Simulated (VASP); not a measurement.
Method: PBEsol GGA, VASP's PBE PAW potentials (set 64) (plane waves; VASP).

VASP ran on this input.

File KPOINTS:
```
Automatic
0
gamma
 5 5 5
0 0 0
```

**INCAR**
```
SYSTEM = K2NiO2
PREC = Accurate
ENCUT = 400
EDIFF = 1E-6
NELM = 100
ALGO = Normal
LREAL = .FALSE.
LASPH = .TRUE.
ISMEAR = -1
SIGMA = 0.05
GGA = PS
LMAXMIX = 4
LWAVE = .FALSE.
LCHARG = .FALSE.
ISIF = 2
ISPIN = 2
LORBIT = 11
```

File POSCAR:
```
K2NiO2
12.4849360
 -0.1539934206   0.1539934206   0.5000000000
  0.1539934206  -0.1539934206   0.5000000000
  0.1539934206   0.1539934206  -0.5000000000
K Ni O
2 1 2
Cartesian
  0.0000000000  -0.0000000000   0.6544100000
  0.0000000000  -0.0000000000   0.3455900000
  0.0000000000   0.0000000000   0.0000000000
  0.0000000000  -0.0000000000   0.1327100000
  0.0000000000  -0.0000000000   0.8672900000
```

POTCAR, in this order: K_sv Ni O (PBE.64 set). Program: vasp_std. The INCAR's line for the spin-polarised start is left out here.

Output

OSZICAR:
```
       N       E                     dE             d eps       ncg     rms          rms(c)
DAV:   1     0.338524487874E+03    0.33852E+03   -0.16858E+04  1800   0.131E+03
DAV:   2     0.728102044371E+01   -0.33124E+03   -0.32117E+03  2023   0.385E+02
DAV:   3    -0.299827402968E+02   -0.37264E+02   -0.36855E+02  2469   0.133E+02
DAV:   4    -0.320951694043E+02   -0.21124E+01   -0.21089E+01  2749   0.253E+01
DAV:   5    -0.321650141331E+02   -0.69845E-01   -0.69832E-01  2696   0.420E+00    0.275E+01
DAV:   6    -0.337265480430E+02   -0.15615E+01   -0.12377E+02  2385   0.122E+02    0.404E+01
DAV:   7    -0.243344477010E+02    0.93921E+01   -0.25710E+01  2257   0.776E+01    0.867E+00
DAV:   8    -0.246025105672E+02   -0.26806E+00   -0.58623E+00  2603   0.221E+01    0.636E+00
DAV:   9    -0.244863824224E+02    0.11613E+00   -0.69148E-01  2721   0.109E+01    0.248E+00
DAV:  10    -0.244917688380E+02   -0.53864E-02   -0.87489E-02  2642   0.220E+00    0.923E-01
DAV:  11    -0.244891063285E+02    0.26625E-02   -0.22363E-02  2733   0.221E+00    0.327E-01
DAV:  12    -0.244901216822E+02   -0.10154E-02   -0.33756E-03  2171   0.510E-01    0.141E-01
DAV:  13    -0.244903419234E+02   -0.22024E-03   -0.52951E-04  2510   0.242E-01    0.646E-02
DAV:  14    -0.244904638817E+02   -0.12196E-03   -0.13798E-04  1931   0.900E-02    0.273E-02
DAV:  15    -0.244904917814E+02   -0.27900E-04   -0.21919E-05  2427   0.423E-02    0.157E-02
DAV:  16    -0.244904975775E+02   -0.57961E-05   -0.85664E-06  2146   0.338E-02    0.522E-03
DAV:  17    -0.244904982988E+02   -0.72128E-06   -0.11456E-06  1717   0.924E-03
   1 F= -.24490498E+02 E0= -.24490479E+02  d E =-.383869E-04  mag=     2.0000
```

File OUTCAR:
```
------------------------ aborting loop because EDIFF is reached ----------------------------------------
  FORCE on cell =-STRESS in cart. coord.  units (eV):
  Direction    XX          YY          ZZ          XY          YZ          ZX
  --------------------------------------------------------------------------------------
  Total       -0.4638271     -0.4638271      2.3385976      0.0000000      0.0000000      0.0000000
  in kB       -8.0514370     -8.0514370     40.5950225      0.0000000      0.0000000      0.0000000
  external PRESSURE =       8.1640495 kB  Pullay stress =       0.0000000 kB
  volume of cell :       92.30
      direct lattice vectors                 reciprocal lattice vectors
    -1.922598000  1.922598000  6.242468000     0.000000000  0.260064767  0.080096526
     1.922598000 -1.922598000  6.242468000     0.260064767  0.000000000  0.080096526
     1.922598000  1.922598000 -6.242468000     0.260064767  0.260064767  0.000000000
 POSITION                                       TOTAL-FORCE (eV/Angst)
 -----------------------------------------------------------------------------------
      0.00000      0.00000      8.17027        -0.000000     -0.000000     -0.089242
      0.00000      0.00000      4.31467        -0.000000     -0.000000      0.089242
      0.00000      0.00000      0.00000        -0.000000     -0.000000      0.000000
      0.00000      0.00000      1.65688         0.000000      0.000000      0.824524
      0.00000      0.00000     10.82806        -0.000000     -0.000000     -0.824524
 -----------------------------------------------------------------------------------
    total drift:                                0.000000     -0.000000      0.000000
  FREE ENERGIE OF THE ION-ELECTRON SYSTEM (eV)
  ---------------------------------------------------
  free  energy   TOTEN  =       -24.4904982988 eV

  energy  without entropy=      -24.4904599119  energy(sigma->0) =      -24.49047911

 total charge

# of ion       s       p       d       tot
------------------------------------------
    1        1.961   5.573   0.043   7.577
    2        1.961   5.573   0.043   7.577
    3        0.663   0.683   8.263   9.609
    4        1.591   3.404   0.000   4.995
    5        1.591   3.404   0.000   4.995
--------------------------------------------------
tot          7.768  18.637   8.349  34.754

 magnetization (x)

# of ion       s       p       d       tot
------------------------------------------
    1        0.000   0.002   0.002   0.004
    2        0.000   0.002   0.002   0.004
    3       -0.006  -0.014   1.217   1.198
    4        0.004   0.321   0.000   0.325
    5        0.004   0.321   0.000   0.325
--------------------------------------------------
tot          0.002   0.632   1.221   1.855
```
(Selected blocks of OUTCAR.)

At this cut-off the stress carries a Pulay error, which pulls relaxed volumes low. The run has a spin-polarised start. Other spin orders were not tried in this run.

The structure comes from a computed database's K2NiO2 entry; how it stands against other phases isn't given here. The cell was not relaxed at this level: its lattice is that entry's scaled by 0.98, which makes the volume 5.9 % smaller than the entry's. The k-mesh is coarse (spacing up to 0.46 per Å, 2π included), so the numbers may not be converged in it.
